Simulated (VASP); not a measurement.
# LaGe (Cmcm) in VASP: notebook, part 2 of 2

VASP 6.6.1. Earlier steps stand in the parts before.

### Step 3. Relaxation of shape and atoms at fixed volume, PBEsol (27.01 Å³/atom)

This run uses another cell than the first one, of 27.01 Å³/atom.

INCAR reads:

```
  PREC = Accurate
  ENCUT = 500
  EDIFF = 1E-7
  ISMEAR = 0
  SIGMA = 0.05
  LREAL = False
  LASPH = True
  NELM = 200
  ALGO = Normal
  ISIF = 4
  LWAVE = False
  LCHARG = False
  GGA = PS
  IBRION = 2
  NSW = 60
  EDIFFG = -0.01
  GGA_COMPAT = False
  NELMIN = 4
  LMAXMIX = 6
```

KPOINTS reads:

```
Automatic mesh
0
Gamma
  8 8 8
```

POSCAR reads:

```
LaGe
1.0
    2.3092133585     -5.6822414748      0.0000000000
    2.3092133585      5.6822414748      0.0000000000
    0.0000000000      0.0000000000      4.1168685779
La Ge
2 2
Direct
    0.8617087406      0.1382912594      0.2500000000
    0.1382912594      0.8617087406      0.7500000000
    0.5769580434      0.4230419566      0.2500000000
    0.4230419566      0.5769580434      0.7500000000
```

Potentials or basis: VASP PAW PBE potentials, release 64 (La, Ge_d).

Run with:

```console
$ cat potpaw_PBE.64/La/POTCAR potpaw_PBE.64/Ge_d/POTCAR > POTCAR
$ mpirun -np 1 vasp_std > vasp.out
```

OUTCAR:

```text
PREC = Accurate
   ENCUT = 500
   EDIFF = 1E-7
   ISMEAR = 0
   LREAL = False
   LASPH = True
   NELM = 200
   ISIF = 4
   GGA = PS
   IBRION = 2
   NSW = 60
   EDIFFG = -0.01
   NELMIN = 4

 ion  position               nearest neighbor table
   1  0.862  0.138  0.250-   4 3.17   4 3.17   4 3.17   4 3.17   3 3.24
   2  0.138  0.862  0.750-   3 3.17   3 3.17   3 3.17   3 3.17   4 3.24
   3  0.577  0.423  0.250-   4 2.70   4 2.70   2 3.17   2 3.17   2 3.17   2 3.17   1 3.24
   4  0.423  0.577  0.750-   3 2.70   3 2.70   1 3.17   1 3.17   1 3.17   1 3.17   2 3.24

  LATTYP: Found a base centered orthorhombic cell.
 ALAT       =     4.6184267170
 B/A-ratio  =     2.4606827489
 C/A-ratio  =     0.8914006501

  Lattice vectors:

 A1 = (   2.3092133585,  -5.6822414748,   0.0000000000)
 A2 = (   2.3092133585,   5.6822414748,   0.0000000000)
 A3 = (   0.0000000000,   0.0000000000,   4.1168685779)

Analysis of symmetry for initial positions (statically):
=====================================================================
 Subroutine PRICEL returns:
 Original cell was already a primitive cell.

 Routine SETGRP: Setting up the symmetry group for a
 base centered orthorhombic supercell.

 Subroutine GETGRP returns: Found  8 space group operations
 (whereof  4 operations were pure point group operations)
 out of a pool of  8 trial point group operations.

The static configuration has the point symmetry C_2h.
 The point group associated with its full space group is D_2h.

Analysis of symmetry for dynamics (positions and initial velocities):
=====================================================================
 Subroutine PRICEL returns:
 Original cell was already a primitive cell.

 Routine SETGRP: Setting up the symmetry group for a
 base centered orthorhombic supercell.

 Subroutine GETGRP returns: Found  8 space group operations
 (whereof  4 operations were pure point group operations)
 out of a pool of  8 trial point group operations.

The dynamic configuration has the point symmetry C_2h.
 The point group associated with its full space group is D_2h.

 Subroutine INISYM returns: Found  8 space group operations
 (whereof  4 operations are pure point group operations),
 and found     1 'primitive' translations

----------------------------------------------------------------------------------------

                                     Primitive cell

  volume of cell :     108.0390

  direct lattice vectors                    reciprocal lattice vectors
     2.309213359 -5.682241475  0.000000000     0.216523951 -0.087993445  0.000000000
     2.309213359  5.682241475  0.000000000     0.216523951  0.087993445  0.000000000
     0.000000000  0.000000000  4.116868578     0.000000000  0.000000000  0.242903066

  length of vectors
     6.133541759  6.133541759  4.116868578     0.233720918  0.233720918  0.242903066

  position of ions in fractional coordinates (direct lattice)
     0.861708741  0.138291259  0.250000000
     0.138291259  0.861708741  0.750000000
     0.576958043  0.423041957  0.250000000
     0.423041957  0.576958043  0.750000000

  ion indices of the primitive-cell ions
   primitive index   ion index
                 1           1
[... 32 lines left out ...]
  0.000000  0.000000  0.000000      1.000000
  0.125000 -0.000000  0.000000      4.000000
  0.250000 -0.000000  0.000000      4.000000
  0.375000 -0.000000  0.000000      4.000000
  0.500000 -0.000000  0.000000      2.000000
  0.125000  0.125000  0.000000      2.000000
[... 16 lines left out ...]
  0.125000 -0.000000  0.125000      8.000000
  0.250000 -0.000000  0.125000      8.000000
 [... further k-points ...]
   k-points           NKPTS =    105   k-points in BZ     NKDIM =    105   number of bands    NBANDS=     30
   number of dos      NEDOS =    301   number of ions     NIONS =      4
   total plane-waves  NPLWV =  69120
   dimension x,y,z NGX =    48 NGY =   48 NGZ =   30
   dimension x,y,z NGXF=    96 NGYF=   96 NGZF=   60
   ions per type =               2   2
   NGX,Y,Z   is equivalent  to a cutoff of  13.01, 13.01, 12.11 a.u.
   NGXF,Y,Z  is equivalent  to a cutoff of  26.02, 26.02, 24.23 a.u.
 SYSTEM =  unknown system
   PREC   = accura    normal or accurate (medium, high low for compatibility)
   ISTART =      0    job   : 0-new  1-cont  2-samecut
   ICHARG =      2    charge: 1-file 2-atom 10-const
   ISPIN  =      1    spin polarized calculation?
   LNONCOLLINEAR =      F non collinear calculations
   LSORBIT =      F    spin-orbit coupling
   LASPH  =      T    aspherical Exc in radial PAW
   ENCUT  =  500.0 eV  36.75 Ry    6.06 a.u.  11.18 11.18  7.51*2*pi/ulx,y,z
   NELM   =    200;   NELMIN=  4; NELMDL= -5     # of ELM steps
   EDIFF  = 0.1E-06   stopping-criterion for ELM
   LREAL  =      F    real-space projection
   EDIFFG = -.1E-01   stopping-criterion for IOM
   NSW    =     60    number of steps for IOM
   IBRION =      2    ionic relax: 0-MD 1-quasi-New 2-CG
   NFREE  =      1    steps in history (QN), initial steepest desc. (CG)
   ISIF   =      4    stress and relaxation
   ISYM   =      2    0-nonsym 1-usesym 2-fastsym
   POTIM  = 0.5000    time-step for ionic-motion
   TEBEG  =    0.0;   TEEND  =   0.0 temperature during run
   PSTRESS=    0.0 pullay stress
   NELECT =      50.0000    total number of electrons
   NUPDOWN=      -1.0000    fix difference up-down
   EMIN   =  10.00;   EMAX   =-10.00  energy-range for DOS
   EFERMI =   0.00;   METHOD = LEGACY
   ISMEAR =     0;   SIGMA  =   0.05  broadening in eV -4-tet -1-fermi 0-gaus
   EFERMI_NEDOS =   21; number of points for ismear=-14 and -15
   IALGO  =     38    algorithm
   IMIX   =      4    mixing-type and parameters
     AMIX     =   0.40;   BMIX     =  1.00
     AMIX_MAG =   1.60;   BMIX_MAG =  1.00
  volume/ion in A,a.u.               =      27.01       182.27
  Fermi-wavevector in a.u.,A,eV,Ry     =   1.266304  2.392967 21.817287  1.603525
  Thomas-Fermi vector in A             =   2.399512
   LORBIT       =      0    0 simple, 1 ext, 2 COOP (PROOUT), +10 PAW based schemes
   GGA     = PS    functional components
   LHFCALC =     F    Hartree Fock is set to
   AEXX    =    0.0000 exact exchange contribution
   IVDW    =     0    specifies the selected vdW correction
   LEPSILON=     F    determine dielectric tensor
   LRPA    =     F    only Hartree local field effects (RPA)
 conjugate gradient relaxation of ions
 non-spin polarized calculation
 Gauss-broadening in eV      SIGMA  =   0.05
  energy-cutoff  :      500.00
  volume of cell :      108.04
 maximum number of plane-waves:      2767
 NGX is ok and might be reduce to    48
   NGX = 23   NGY = 23   NGZ = 15

--------------------------------------- Ionic step        1  -------------------------------------------

 number of electron      50.0000005 magnetization

 Free energy of the ion-electron system (eV)
  ---------------------------------------------------
  ext. energy  EPLUGINS =         0.00000000
  ---------------------------------------------------
  free energy    TOTEN  =       -23.99733427 eV

  energy without entropy =      -23.99148376  energy(sigma->0) =      -23.99440902

------------------------ aborting loop because EDIFF is reached ----------------------------------------

  FORCE on cell =-STRESS in cart. coord.  units (eV):
  Direction    XX          YY          ZZ          XY          YZ          ZX
  --------------------------------------------------------------------------------------
  -------------------------------------------------------------------------------------
  Total       -1.7803397     -1.6943690     -1.6728278      0.0000000     -0.0000000      0.0000000
  in kB      -26.4017495    -25.1268382    -24.8073896      0.0000000     -0.0000000      0.0000000
  external PRESSURE =     -25.4453258 kB  Pullay stress =       0.0000000 kB
[... 63 lines left out ...]
--------------------------------------- Ionic step        3  -------------------------------------------

 number of electron      50.0000006 magnetization

 Free energy of the ion-electron system (eV)
  ---------------------------------------------------
  ext. energy  EPLUGINS =         0.00000000
  ---------------------------------------------------
  free energy    TOTEN  =       -23.99771106 eV

  energy without entropy =      -23.99186366  energy(sigma->0) =      -23.99478736

 E-fermi :   7.4933     XC(G=0): -10.3855

 val. band max:        7.4901641775   @ k =   0.5000  -0.0000   0.1250
 cond. band min:       7.4947905741   @ k =   0.5000   0.1250   0.1250
 fundamental gap:      0.0046263966
 Fermi energy:         7.4933267489

 k-point     1 :       0.0000    0.0000    0.0000
  band No.  band energies     occupation
      1     -25.1485      2.00000
      2     -25.0196      2.00000
      3     -16.6389      2.00000
      4     -16.5967      2.00000
      5     -16.5447      2.00000
      6     -16.5374      2.00000
[... 781 lines left out ...]
     29       9.2248      0.00000
     30       9.3368      0.00000

 [... further k-points ...]
[... 5 lines left out ...]
  --------------------------------------------------------------------------------------
  -------------------------------------------------------------------------------------
  Total       -1.6590462     -1.7210672     -1.6847998      0.0000000     -0.0000000      0.0000000
  in kB      -24.6030138    -25.5227620    -24.9849307      0.0000000     -0.0000000      0.0000000
  external PRESSURE =     -25.0369022 kB  Pullay stress =       0.0000000 kB
[... 19 lines left out ...]
  FREE ENERGIE OF THE ION-ELECTRON SYSTEM (eV)
  ---------------------------------------------------
  free  energy   TOTEN  =       -23.9977110627 eV

  energy  without entropy=      -23.9918636613  energy(sigma->0) =      -23.99478736

 reached required accuracy - stopping structural energy minimisation
```

CONTCAR:

```text
LaGe
   1.00000000000000
     2.3045157973379253   -5.6860988132508146    0.0000000000000000
     2.3045157973379253    5.6860988132508146   -0.0000000000000000
     0.0000000000000000   -0.0000000000000000    4.1224619712258805
  La              Ge
     2     2
Direct
     0.8621764461515022    0.1378235538484978    0.2500000000000000
     0.1378235538484978    0.8621764461515022    0.7500000000000000
     0.5771441521354803    0.4228558478645196    0.2500000000000000
     0.4228558478645196    0.5771441521354803    0.7500000000000000

  0.00000000E+00  0.00000000E+00  0.00000000E+00
  0.00000000E+00  0.00000000E+00  0.00000000E+00
  0.00000000E+00  0.00000000E+00  0.00000000E+00
  0.00000000E+00  0.00000000E+00  0.00000000E+00
```

Run time: 18 min. Hardware: 1 thread of Oxide Virtual Turin-like, shared host; peak memory 0.46 GiB.

What came out:

| Item | Value |
| --- | --- |
| Free energy | -23.9977 eV |
| Energy gained by relaxing | 0.1 meV/atom |
| Ionic steps | 3 |
| Pressure after relaxing | -2.5 GPa |
| Largest force after relaxing | 0.007 eV/Å |
| Band gap on the k mesh | zero (bands 25 and 26 overlap by 0.99 eV) |

Forces in eV/Å, atoms in the order of the input:
```
La   0.000 -0.007  0.000
La   0.000  0.007  0.000
Ge   0.000 -0.007  0.000
Ge   0.000  0.007  0.000
```

The path:
| step | energy change (eV) | largest force (eV/Å) | pressure (GPa) | volume (Å³) |
| --- | --- | --- | --- | --- |
| 1 | 0.0000 | 0.0421 | -2.54 | 108.04 |
| 2 | -0.0002 | 0.0289 | -2.54 | 108.04 |
| 3 | -0.0004 | 0.0074 | -2.50 | 108.04 |

Final structure:
```cif
data_structure
_symmetry_space_group_name_H-M 'P 1'
_symmetry_Int_Tables_number 1
_cell_length_a 6.1353
_cell_length_b 6.1353
_cell_length_c 4.1225
_cell_angle_alpha 90.000
_cell_angle_beta 90.000
_cell_angle_gamma 135.876
_cell_volume 108.04
loop_
_atom_site_label
_atom_site_type_symbol
_atom_site_fract_x
_atom_site_fract_y
_atom_site_fract_z
_atom_site_occupancy
La1 La 0.86218 0.13782 0.25000 1
La2 La 0.13782 0.86218 0.75000 1
Ge1 Ge 0.57714 0.42286 0.25000 1
Ge2 Ge 0.42286 0.57714 0.75000 1
```

Caveat: the PAW data sets were made with another functional, which shifts forces and pressure a little; spin-orbit coupling is left out, which moves the levels of the heavy elements.
